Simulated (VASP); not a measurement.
Calculation: PBE GGA, VASP's PBE PAW potentials (set 64) (plane waves; VASP).

VASP input:

**INCAR**
```
SYSTEM = CdSe
PREC = Accurate; ENCUT = 520; LREAL = .False.
LASPH = .True.
EDIFF = 1E-6; NELM = 100; ALGO = Normal
LMAXMIX = 4
ISMEAR = 0; SIGMA = 0.05
GGA = PE
LWAVE = .True.; LCHARG = .False.
```

KPOINTS:
```
Automatic mesh
0
Gamma
6 6 6
0 0 0
```

### POSCAR
```
CdSe
4.2525230
  0.0000000000   0.7071068532   0.7071068532
  0.7071068532   0.0000000000   0.7071068532
  0.7071068532   0.7071068532   0.0000000000
Cd Se
1 1
direct
  0.0000000000   0.0000000000   0.0000000000
  0.2500000000   0.2500000000   0.2500000000
```

POTCAR, in this order: Cd Se (PBE.64 set). Program: vasp_std.

The resulting files:

OSZICAR:
```
       N       E                     dE             d eps       ncg     rms          rms(c)
DAV:   1     0.110800968795E+03    0.11080E+03   -0.89288E+03   424   0.124E+03
DAV:   2    -0.102356757044E+01   -0.11182E+03   -0.10722E+03   471   0.296E+02
DAV:   3    -0.575971979239E+01   -0.47362E+01   -0.47222E+01   486   0.628E+01
DAV:   4    -0.578606549759E+01   -0.26346E-01   -0.26341E-01   471   0.448E+00
DAV:   5    -0.578622225157E+01   -0.15675E-03   -0.15675E-03   481   0.319E-01    0.703E+00
DAV:   6    -0.543494925450E+01    0.35127E+00   -0.65507E-01   562   0.111E+01    0.538E+00
DAV:   7    -0.541223863386E+01    0.22711E-01   -0.17837E-01   456   0.326E+00    0.224E+00
DAV:   8    -0.541302500880E+01   -0.78637E-03   -0.17314E-02   421   0.200E+00    0.261E-01
DAV:   9    -0.541311854748E+01   -0.93539E-04   -0.22419E-03   461   0.748E-01    0.591E-02
DAV:  10    -0.541318411457E+01   -0.65567E-04   -0.25100E-04   441   0.242E-01    0.454E-02
DAV:  11    -0.541322577411E+01   -0.41660E-04   -0.71250E-05   416   0.663E-02    0.126E-02
DAV:  12    -0.541322579412E+01   -0.20012E-07   -0.58425E-06   496   0.375E-02
   1 F= -.54132258E+01 E0= -.54132258E+01  d E =-.182770E-15
```

File OUTCAR:
```
------------------------ aborting loop because EDIFF is reached ----------------------------------------
  FORCE on cell =-STRESS in cart. coord.  units (eV):
  Direction    XX          YY          ZZ          XY          YZ          ZX
  --------------------------------------------------------------------------------------
  Total        1.8148743      1.8148743      1.8148743      0.0000000      0.0000000     -0.0000000
  in kB       53.4726855     53.4726855     53.4726855      0.0000000      0.0000000     -0.0000000
  external PRESSURE =      53.4726855 kB  Pullay stress =       0.0000000 kB
  volume of cell :       54.38
      direct lattice vectors                 reciprocal lattice vectors
     0.000000000  3.006988157  3.006988157    -0.166279338  0.166279338  0.166279338
     3.006988157  0.000000000  3.006988157     0.166279338 -0.166279338  0.166279338
     3.006988157  3.006988157  0.000000000     0.166279338  0.166279338 -0.166279338
  FREE ENERGIE OF THE ION-ELECTRON SYSTEM (eV)
  ---------------------------------------------------
  free  energy   TOTEN  =        -5.4132257941 eV

  energy  without entropy=       -5.4132257941  energy(sigma->0) =       -5.41322579
```
(Selected blocks of OUTCAR.)

The compound is CdSe in the zinc blende structure, whereas wurtzite is the usual form. The cell is not at PBE's equilibrium volume: the positive external pressure shows that it is compressed and would expand if relaxed at this level.
